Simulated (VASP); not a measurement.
Method: PBEsol GGA, VASP's PBE PAW potentials (set 64) (plane waves; VASP).

Input for VASP

### KPOINTS_OPT
```
k-points along high-symmetry lines
15
Line-mode
Reciprocal
  0.000000   0.000000   0.000000 ! GAMMA
  0.500000   0.500000   0.000000 ! S

  0.000000   0.000000   0.000000 ! GAMMA
  0.000000   0.000000   0.500000 ! Z

  0.000000   0.000000   0.000000 ! GAMMA
  0.500000   0.000000   0.000000 ! X

  0.000000   0.000000   0.000000 ! GAMMA
  0.000000   0.500000   0.000000 ! Y

  0.000000   0.000000   0.000000 ! GAMMA
  0.500000   0.000000   0.500000 ! U

  0.000000   0.000000   0.000000 ! GAMMA
  0.000000   0.500000   0.500000 ! T

  0.500000   0.500000   0.000000 ! S
  0.500000   0.500000   0.500000 ! R

  0.000000   0.000000   0.500000 ! Z
  0.500000   0.500000   0.500000 ! R
```

INCAR:
```
SYSTEM = InP
PREC = Accurate
ENCUT = 400
EDIFF = 1E-6
NELM = 100
ALGO = Normal
LREAL = .FALSE.
LASPH = .TRUE.
ISMEAR = 0
SIGMA = 0.05
GGA = PS
LMAXMIX = 4
LWAVE = .TRUE.
LCHARG = .FALSE.
LORBIT = 11
ISIF = 2
```

### POSCAR
```
InP
12.0851440
  0.3345989231   0.0000000000   0.0000000000
  0.0000000000   0.3345989231   0.0000000000
  0.0000000000   0.0000000000   0.5000000055
In P
2 2
Direct
  0.0000000000   0.0000000000   0.0000000000
  0.5000000000   0.5000000000   0.5000000000
  0.5000000000   0.0000000000   0.2500000000
  0.0000000000   0.5000000000   0.7500000000
```

### KPOINTS
```
Automatic mesh
0
Gamma
5 5 4
0 0 0
```

POTCAR, in this order: In_d P (PBE.64 set). Program: vasp_std.

Output of the run:

**OUTCAR**
```
 ion  position               nearest neighbor table
   1  0.000  0.000  0.000-   3 2.52   4 2.52   4 2.52   3 2.52
   2  0.500  0.500  0.500-   3 2.52   4 2.52   3 2.52   4 2.52
   3  0.500  0.000  0.250-   1 2.52   2 2.52   2 2.52   1 2.52
   4  0.000  0.500  0.750-   1 2.52   2 2.52   1 2.52   2 2.52
  LATTYP: Found a simple tetragonal cell.
 ALAT       =     4.0436761683
 C/A-ratio  =     1.4943264036
 Subroutine PRICEL returns following result:
  LATTYP: Found a body centered tetragonal cell.
 ALAT       =     4.0436761683
 C/A-ratio  =     1.4943264036
 Subroutine GETGRP returns: Found  8 space group operations
The static configuration has the point symmetry D_2d.
The dynamic configuration has the point symmetry D_2d.
 Subroutine INISYM returns: Found  8 space group operations
 Subroutine IBZKPT returns following result:
 Found     18 irreducible k-points:

 Following reciprocal coordinates:
            Coordinates               Weight
  0.000000  0.000000  0.000000      1.000000
  0.200000  0.000000  0.000000      4.000000
  0.400000  0.000000  0.000000      4.000000
  0.200000  0.200000  0.000000      4.000000
...
```

File OSZICAR:
```
       N       E                     dE             d eps       ncg     rms          rms(c)
DAV:   1     0.269579881064E+03    0.26958E+03   -0.14606E+04   792   0.154E+03
DAV:   2     0.697359331783E+01   -0.26261E+03   -0.25870E+03   810   0.386E+02
DAV:   3    -0.180627957500E+02   -0.25036E+02   -0.24620E+02   972   0.140E+02
DAV:   4    -0.190217285510E+02   -0.95893E+00   -0.95601E+00   968   0.295E+01
DAV:   5    -0.190782370809E+02   -0.56509E-01   -0.56500E-01  1242   0.602E+00    0.805E+00
DAV:   6    -0.183063764931E+02    0.77186E+00   -0.16786E+00  1080   0.200E+01    0.456E+00
DAV:   7    -0.182450602020E+02    0.61316E-01   -0.65106E-01  1254   0.578E+00    0.155E+00
DAV:   8    -0.182374562727E+02    0.76039E-02   -0.87991E-02  1182   0.378E+00    0.579E-01
DAV:   9    -0.182365544989E+02    0.90177E-03   -0.13282E-02  1104   0.193E+00    0.233E-01
DAV:  10    -0.182365753635E+02   -0.20865E-04   -0.10732E-03  1160   0.395E-01    0.127E-01
DAV:  11    -0.182366140485E+02   -0.38685E-04   -0.41303E-04  1240   0.199E-01    0.107E-01
DAV:  12    -0.182366132451E+02    0.80345E-06   -0.35682E-05   894   0.409E-02    0.344E-02
DAV:  13    -0.182366143921E+02   -0.11470E-05   -0.53193E-06   838   0.124E-02    0.128E-02
DAV:  14    -0.182366141423E+02    0.24984E-06   -0.19024E-06   650   0.857E-03
   1 F= -.18236614E+02 E0= -.18236614E+02  d E =-.831359E-16
       N       E                     dE             ncg
       N       E                     dE             ncg
       N       E                     dE             ncg
       N       E                     dE             ncg
       N       E                     dE             ncg
       N       E                     dE             ncg
       N       E                     dE             ncg
```

**OUTCAR**
```
------------------------ aborting loop because EDIFF is reached ----------------------------------------
  FORCE on cell =-STRESS in cart. coord.  units (eV):
  Direction    XX          YY          ZZ          XY          YZ          ZX
  --------------------------------------------------------------------------------------
  Total        1.7274357      1.7274357      0.0060792      0.0000000      0.0000000      0.0000000
  in kB       28.0115986     28.0115986      0.0985789      0.0000000      0.0000000      0.0000000
  external PRESSURE =      18.7072587 kB  Pullay stress =       0.0000000 kB
  volume of cell :       98.80
      direct lattice vectors                 reciprocal lattice vectors
     4.043676168  0.000000000  0.000000000     0.247299724  0.000000000  0.000000000
     0.000000000  4.043676168  0.000000000     0.000000000  0.247299724  0.000000000
     0.000000000  0.000000000  6.042572066     0.000000000  0.000000000  0.165492441
  FREE ENERGIE OF THE ION-ELECTRON SYSTEM (eV)
  ---------------------------------------------------
  free  energy   TOTEN  =       -18.2366141423 eV

  energy  without entropy=      -18.2366141423  energy(sigma->0) =      -18.23661414

 total charge

# of ion       s       p       d       tot
------------------------------------------
    1        0.830   0.793   9.903  11.527
    2        0.830   0.793   9.903  11.527
    3        1.025   1.491   0.000   2.517
    4        1.025   1.491   0.000   2.517
--------------------------------------------------
tot          3.710   4.570  19.807  28.086
```
(Selected blocks of OUTCAR.)

OUTCAR:
```
 val. band max:        5.4014632274   @ k =   0.0000   0.0000   0.0000

 cond. band min:       6.0018478981   @ k =   0.0000   0.0000   0.0000


 Fermi energy:         5.6732440939

 k-point     1 :       0.0000    0.0000    0.0000
  band No.  band energies     occupation
      1      -9.0897      2.00000
      2      -8.9092      2.00000
      3      -8.8846      2.00000
      4      -8.8846      2.00000
      5      -8.7791      2.00000
      6      -8.7791      2.00000
      7      -8.7756      2.00000
      8      -8.7312      2.00000
      9      -8.7311      2.00000
     10      -8.7007      2.00000
     11      -6.3667      2.00000
     12      -4.0063      2.00000
     13      -0.8274      2.00000
     14       3.1102      2.00000
     15       3.1102      2.00000
     16       5.1074      2.00000
     17       5.4015      2.00000
     18       5.4015      2.00000
     19       6.0018      0.00000
     20       7.1194      0.00000
     21       7.8005      0.00000
     22       9.3057      0.00000

 k-point     2 :       0.2000    0.0000    0.0000
  band No.  band energies     occupation
      1      -9.0693      2.00000
      2      -8.9241      2.00000
      3      -8.8887      2.00000
      4      -8.8737      2.00000
      5      -8.8074      2.00000
      6      -8.7883      2.00000
      7      -8.7567      2.00000
      8      -8.7364      2.00000
      9      -8.7261      2.00000
     10      -8.7120      2.00000
     11      -6.0435      2.00000
     12      -3.9427      2.00000
     13      -0.6747      2.00000
     14       2.0996      2.00000
     15       3.2961      2.00000
     16       3.3708      2.00000
     17       4.3781      2.00000
     18       5.2806      2.00000
     19       7.3780      0.00000
     20       7.6700      0.00000
     21       9.0948      0.00000
     22       9.3476      0.00000

 k-point     3 :       0.4000    0.0000    0.0000
  band No.  band energies     occupation
      1      -9.0351      2.00000
...
```

Unless said otherwise, spin-orbit coupling is left out, though it shifts the bands of the heavy elements here.

The compound is InP in the zinc blende structure. This cell is a film held at an in-plane strain of -3 % and -3 %.
